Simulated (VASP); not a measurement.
# NdTe (Fm-3m) in VASP: single point with PBEsol+U

Aim: the single point of NdTe with PBEsol+U.

Program: VASP 6.6.1. These are calculated values, not measurements. Logs are shortened: lines on timing, memory, paths and dates and some standing lists are left out, and cuts for length are marked.

### Step 1. The crystal as given

The structure is cubic, space group Fm-3m (No. 225). Conventional cell: a = 6.282 Å, b = 6.282 Å, c = 6.282 Å, α = 90.00°, β = 90.00°, γ = 90.00°. Nd (site symmetry m-3m) has 6 Te at 3.14 Å as nearest neighbours. Around Te (site symmetry m-3m) lie 6 Nd at 3.14 Å.

The cell comes from a database or a generator and needn't be the stable form of this composition.

### Step 2. Single point, PBEsol+U, collinear spin, typed start

Contents of INCAR:

```
SYSTEM = NdTe
  ALGO = Normal
  EDIFF = 1E-7
  ENCUT = 520
  GGA = PS
  ISIF = 2
  ISMEAR = 0
  ISPIN = 2
  LASPH = .TRUE.
  LCHARG = .FALSE.
  LDAU = .TRUE.
  LDAUJ = 0 0
  LDAUL = 3 -1
  LDAUPRINT = 1
  LDAUTYPE = 2
  LDAUU = 8 0
  LMAXMIX = 6
  LORBIT = 11
  LREAL = .FALSE.
  LWAVE = .FALSE.
  MAGMOM = 3 0
  NBANDS = 21
  NELM = 150
  PREC = Accurate
  SIGMA = 0.05
```

Contents of KPOINTS:

```
k-points
0
G
  5 5 5
  0 0 0
```

Contents of POSCAR:

```
NdTe
1.0
    0.0000000000      3.1409989100      3.1409989100
    3.1409989100      0.0000000000      3.1409989100
    3.1409989100      3.1409989100      0.0000000000
Nd Te
1 1
Direct
    0.5000000000      0.5000000000      0.5000000000
    0.0000000000      0.0000000000      0.0000000000
```

Potentials or basis: VASP PAW PBE potentials, release 64 (Nd, Te).

Command:

```console
$ cat potpaw_PBE.64/Nd/POTCAR potpaw_PBE.64/Te/POTCAR > POTCAR
$ mpirun -np 1 vasp_std > vasp.out
```

OUTCAR:

```text
SYSTEM = NdTe
   EDIFF = 1E-7
   ENCUT = 520
   GGA = PS
   ISIF = 2
   ISMEAR = 0
   ISPIN = 2
   LASPH = .TRUE.
   LORBIT = 11
   LREAL = .FALSE.
   NELM = 150
   PREC = Accurate

 ion  position               nearest neighbor table
   1  0.500  0.500  0.500-   2 3.14   2 3.14   2 3.14   2 3.14   2 3.14   2 3.14
   2  0.000  0.000  0.000-   1 3.14   1 3.14   1 3.14   1 3.14   1 3.14   1 3.14

  LATTYP: Found a face centered cubic cell.
 ALAT       =     6.2819978200

  Lattice vectors:

 A1 = (   0.0000000000,   3.1409989100,   3.1409989100)
 A2 = (   3.1409989100,   0.0000000000,   3.1409989100)
 A3 = (   3.1409989100,   3.1409989100,   0.0000000000)

Analysis of symmetry for initial positions (statically):
=====================================================================
 Subroutine PRICEL returns:
 Original cell was already a primitive cell.

 Routine SETGRP: Setting up the symmetry group for a
 face centered cubic supercell.

 Subroutine GETGRP returns: Found 48 space group operations
 (whereof 48 operations were pure point group operations)
 out of a pool of 48 trial point group operations.

The static configuration has the point symmetry O_h .

Analysis of symmetry for dynamics (positions and initial velocities):
=====================================================================
 Subroutine PRICEL returns:
 Original cell was already a primitive cell.

 Routine SETGRP: Setting up the symmetry group for a
 face centered cubic supercell.

 Subroutine GETGRP returns: Found 48 space group operations
 (whereof 48 operations were pure point group operations)
 out of a pool of 48 trial point group operations.

The dynamic configuration has the point symmetry O_h .

Analysis of structural, dynamic, and magnetic symmetry:
=====================================================================
 Subroutine PRICEL returns:
 Original cell was already a primitive cell.

 Routine SETGRP: Setting up the symmetry group for a
 face centered cubic supercell.

 Subroutine GETGRP returns: Found 48 space group operations
 (whereof 48 operations were pure point group operations)
 out of a pool of 48 trial point group operations.

The overall configuration has the point symmetry O_h .

 Subroutine INISYM returns: Found 48 space group operations
 (whereof 48 operations are pure point group operations),
 and found     1 'primitive' translations

----------------------------------------------------------------------------------------

                                     Primitive cell

  volume of cell :      61.9774

  direct lattice vectors                    reciprocal lattice vectors
     0.000000000  3.140998910  3.140998910    -0.159185028  0.159185028  0.159185028
     3.140998910  0.000000000  3.140998910     0.159185028 -0.159185028  0.159185028
     3.140998910  3.140998910  0.000000000     0.159185028  0.159185028 -0.159185028

  length of vectors
[... 111 lines left out ...]

 onsite density matrix

spin component  1

  0.3785 -0.0000 -0.4683  0.0000 -0.0000  0.0000  0.0000
 -0.0000  0.0039  0.0000 -0.0000 -0.0000  0.0000 -0.0000
 -0.4683  0.0000  0.6203  0.0000  0.0000  0.0000  0.0000
  0.0000 -0.0000  0.0000  0.0157  0.0000 -0.0000 -0.0000
 -0.0000 -0.0000  0.0000  0.0000  0.6203  0.0000  0.4683
  0.0000  0.0000  0.0000 -0.0000  0.0000  0.9831 -0.0000
  0.0000 -0.0000  0.0000 -0.0000  0.4683 -0.0000  0.3785

spin component  2

  0.0037  0.0000  0.0016  0.0000  0.0000  0.0000 -0.0000
  0.0000  0.0012 -0.0000  0.0000  0.0000 -0.0000 -0.0000
  0.0016 -0.0000  0.0029  0.0000  0.0000 -0.0000 -0.0000
  0.0000  0.0000  0.0000  0.0050 -0.0000 -0.0000  0.0000
  0.0000  0.0000  0.0000 -0.0000  0.0029  0.0000 -0.0016
  0.0000 -0.0000 -0.0000 -0.0000  0.0000  0.0016  0.0000
 -0.0000 -0.0000 -0.0000  0.0000 -0.0016  0.0000  0.0037

 occupancies and eigenvectors

  o =  0.0012  v =  0.0000  0.0000  0.0000  0.0000  0.0000  0.0000  0.0000 -0.0000 -1.0000  0.0000 -0.0000  0.0000 -0.0000  0.0000      0.0000  0.0000  0.0000  0.0000  0.0000  0.0000  0.0000  0.0000  0.0000  0.0000  0.0000  0.0000  0.0000  0.0000
  o =  0.0016  v =  0.0000  0.0000  0.0000  0.0000  0.0000  0.0000  0.0000  0.0002  0.0000 -0.0003  0.0000  0.7906 -0.0001  0.6124      0.0000  0.0000  0.0000  0.0000  0.0000  0.0000  0.0000  0.0000  0.0000  0.0000  0.0000  0.0000  0.0000  0.0000
  o =  0.0016  v =  0.0000  0.0000  0.0000  0.0000  0.0000  0.0000  0.0000  0.6124 -0.0000 -0.7906  0.0000 -0.0003 -0.0001 -0.0002      0.0000  0.0000  0.0000  0.0000  0.0000  0.0000  0.0000  0.0000  0.0000  0.0000  0.0000  0.0000  0.0000  0.0000
  o =  0.0016  v =  0.0000  0.0000  0.0000  0.0000  0.0000  0.0000  0.0000 -0.0001  0.0000  0.0001 -0.0000 -0.0001 -1.0000 -0.0000      0.0000  0.0000  0.0000  0.0000  0.0000  0.0000  0.0000  0.0000  0.0000  0.0000  0.0000  0.0000  0.0000  0.0000
  o =  0.0039  v = -0.0000  1.0000 -0.0000 -0.0000  0.0000 -0.0000 -0.0000  0.0000  0.0000  0.0000  0.0000  0.0000  0.0000  0.0000      0.0000  0.0000  0.0000  0.0000  0.0000  0.0000  0.0000  0.0000  0.0000  0.0000  0.0000  0.0000  0.0000  0.0000
  o =  0.0050  v =  0.0000  0.0000  0.0000  0.0000  0.0000  0.0000  0.0000 -0.7906 -0.0000 -0.6124  0.0001  0.0026  0.0000 -0.0034      0.0000  0.0000  0.0000  0.0000  0.0000  0.0000  0.0000  0.0000  0.0000  0.0000  0.0000  0.0000  0.0000  0.0000
  o =  0.0050  v =  0.0000  0.0000  0.0000  0.0000  0.0000  0.0000  0.0000  0.0034  0.0000  0.0026  0.0000  0.6124  0.0000 -0.7906      0.0000  0.0000  0.0000  0.0000  0.0000  0.0000  0.0000  0.0000  0.0000  0.0000  0.0000  0.0000  0.0000  0.0000
  o =  0.0050  v =  0.0000  0.0000  0.0000  0.0000  0.0000  0.0000  0.0000 -0.0001  0.0000 -0.0000 -1.0000  0.0000  0.0000 -0.0000      0.0000  0.0000  0.0000  0.0000  0.0000  0.0000  0.0000  0.0000  0.0000  0.0000  0.0000  0.0000  0.0000  0.0000
  o =  0.0157  v = -0.0033  0.0000 -0.0026  0.8252 -0.3459  0.0000  0.4465  0.0000  0.0000  0.0000  0.0000  0.0000  0.0000  0.0000      0.0000  0.0000  0.0000  0.0000  0.0000  0.0000  0.0000  0.0000  0.0000  0.0000  0.0000  0.0000  0.0000  0.0000
  o =  0.0157  v = -0.0047 -0.0000 -0.0036  0.5648  0.5054  0.0000 -0.6524  0.0000  0.0000  0.0000  0.0000  0.0000  0.0000  0.0000      0.0000  0.0000  0.0000  0.0000  0.0000  0.0000  0.0000  0.0000  0.0000  0.0000  0.0000  0.0000  0.0000  0.0000
  o =  0.0157  v = -0.7905 -0.0000 -0.6124 -0.0068 -0.0015 -0.0000  0.0020  0.0000  0.0000  0.0000  0.0000  0.0000  0.0000  0.0000      0.0000  0.0000  0.0000  0.0000  0.0000  0.0000  0.0000  0.0000  0.0000  0.0000  0.0000  0.0000  0.0000  0.0000
  o =  0.9831  v =  0.6124 -0.0000 -0.7906 -0.0000 -0.0000 -0.0000 -0.0000  0.0000  0.0000  0.0000  0.0000  0.0000  0.0000  0.0000      0.0000  0.0000  0.0000  0.0000  0.0000  0.0000  0.0000  0.0000  0.0000  0.0000  0.0000  0.0000  0.0000  0.0000
  o =  0.9831  v = -0.0000  0.0000  0.0000 -0.0000 -0.6686  0.5336 -0.5179  0.0000  0.0000  0.0000  0.0000  0.0000  0.0000  0.0000      0.0000  0.0000  0.0000  0.0000  0.0000  0.0000  0.0000  0.0000  0.0000  0.0000  0.0000  0.0000  0.0000  0.0000
  o =  0.9831  v =  0.0000 -0.0000 -0.0000 -0.0000  0.4218  0.8457  0.3268  0.0000  0.0000  0.0000  0.0000  0.0000  0.0000  0.0000      0.0000  0.0000  0.0000  0.0000  0.0000  0.0000  0.0000  0.0000  0.0000  0.0000  0.0000  0.0000  0.0000  0.0000

 number of electron      19.9999996 magnetization       3.2167486

 Free energy of the ion-electron system (eV)
  ---------------------------------------------------
  ext. energy  EPLUGINS =         0.00000000
  ---------------------------------------------------
  free energy    TOTEN  =       -12.21443555 eV

  energy without entropy =      -12.21180954  energy(sigma->0) =      -12.21312255

 E-fermi :   7.0193     XC(G=0): -10.0521

 val. band max:        6.9997363522   @ k =  -0.4000   0.4000   0.2000
 cond. band min:       7.0360301514   @ k =   0.0000   0.0000   0.0000
 fundamental gap:      0.0362937992
 Fermi energy:         7.0193254903

 spin component 1

 k-point     1 :       0.0000    0.0000    0.0000
  band No.  band energies     occupation
      1     -32.2554      1.00000
      2     -13.2095      1.00000
      3     -13.2095      1.00000
      4     -13.2095      1.00000
      5      -5.7097      1.00000
      6       0.0882      1.00000
[... 229 lines left out ...]
     20      10.3521      0.00000
     21      12.1957      0.00000
 Fermi energy:         7.0193254903

 spin component 2

 k-point     1 :       0.0000    0.0000    0.0000
  band No.  band energies     occupation
      1     -30.8409      1.00000
      2     -12.1557      1.00000
      3     -12.1557      1.00000
      4     -12.1557      1.00000
      5      -5.6746      1.00000
      6       4.8415      1.00000
[... 229 lines left out ...]
     20      10.9689      0.00000
     21      12.5797      0.00000

------------------------ aborting loop because EDIFF is reached ----------------------------------------

  FORCE on cell =-STRESS in cart. coord.  units (eV):
  Direction    XX          YY          ZZ          XY          YZ          ZX
  --------------------------------------------------------------------------------------
  -------------------------------------------------------------------------------------
  Total       -0.1848724     -0.1848724     -0.1848724     -0.0000000      0.0000000      0.0000000
  in kB       -4.7791362     -4.7791362     -4.7791362     -0.0000000      0.0000000      0.0000000
  external PRESSURE =      -4.7791362 kB  Pullay stress =       0.0000000 kB

 VOLUME and BASIS-vectors are now :
 -----------------------------------------------------------------------------
  energy-cutoff  :      520.00
  volume of cell :       61.98
      direct lattice vectors                 reciprocal lattice vectors
     0.000000000  3.140998910  3.140998910    -0.159185028  0.159185028  0.159185028
     3.140998910  0.000000000  3.140998910     0.159185028 -0.159185028  0.159185028
     3.140998910  3.140998910  0.000000000     0.159185028  0.159185028 -0.159185028

 POSITION                                       TOTAL-FORCE (eV/Angst)
 -----------------------------------------------------------------------------------
      3.14100      3.14100      3.14100         0.000000     -0.000000      0.000000
      0.00000      0.00000      0.00000         0.000000      0.000000     -0.000000
 -----------------------------------------------------------------------------------
    total drift:                                0.000000      0.000000      0.000000

  FREE ENERGIE OF THE ION-ELECTRON SYSTEM (eV)
  ---------------------------------------------------
  free  energy   TOTEN  =       -12.2144355527 eV

  energy  without entropy=      -12.2118095448  energy(sigma->0) =      -12.21312255

 total charge

# of ion       s       p       d       f       tot
--------------------------------------------------
    1        1.961   5.328   0.630   3.018  10.937
    2        1.340   2.127   0.040   0.000   3.507
--------------------------------------------------
tot          3.301   7.455   0.670   3.018  14.444

 magnetization (x)

# of ion       s       p       d       f       tot
--------------------------------------------------
    1       -0.011  -0.113   0.083   2.976   2.935
    2       -0.003  -0.019   0.004   0.000  -0.017
--------------------------------------------------
tot         -0.013  -0.132   0.087   2.976   2.919
```

Wall time 84 s (1 thread of AMD EPYC 9R45 (Zen 5), shared host); peak memory 0.23 GiB.

What came out:

```yaml
Free_energy: -12.2144 eV
Pressure: -0.5 GPa
Band_gap_on_the_k_mesh: none (metal or under the smearing width)
Net_moment: 3.22 μB per cell
Site_moments: Nd +2.94; Te -0.02 μB
Valence_electrons_inside_the_program's_atomic_spheres: Nd 10.94; Te 3.51
```

Levels at points of the mesh, in eV from the Fermi level:
Spin up:
```csv
k point,band 8,band 9,band 10,band 11,band 12,band 13,band 14,band 15,band 16,band 17
"(0.00, 0.00, 0.00)",-6.93,-2.27,-2.27,-2.27,-0.37,-0.37,-0.37,0.28,0.28,1.31
```
Spin down:
```csv
k point,band 4,band 5,band 6,band 7,band 8,band 9,band 10,band 11,band 12,band 13
"(0.00, 0.00, 0.00)",-19.18,-12.69,-2.18,-2.18,-2.18,0.02,0.02,0.02,0.62,0.62
```

Eigenvalues of the final occupation matrices:
```csv
site,spin,trace,eigenvalues
site 1 f,1,3.00,0.00 0.02 0.02 0.02 0.98 0.98 0.98
site 1 f,2,0.02,0.00 0.00 0.00 0.00 0.00 0.00 0.01
```

Caveat: the magnetic or orbital state may not be the lowest; the PAW data sets were made with another functional, which shifts forces and pressure a little; spin-orbit coupling is left out, which moves the levels of the heavy elements.
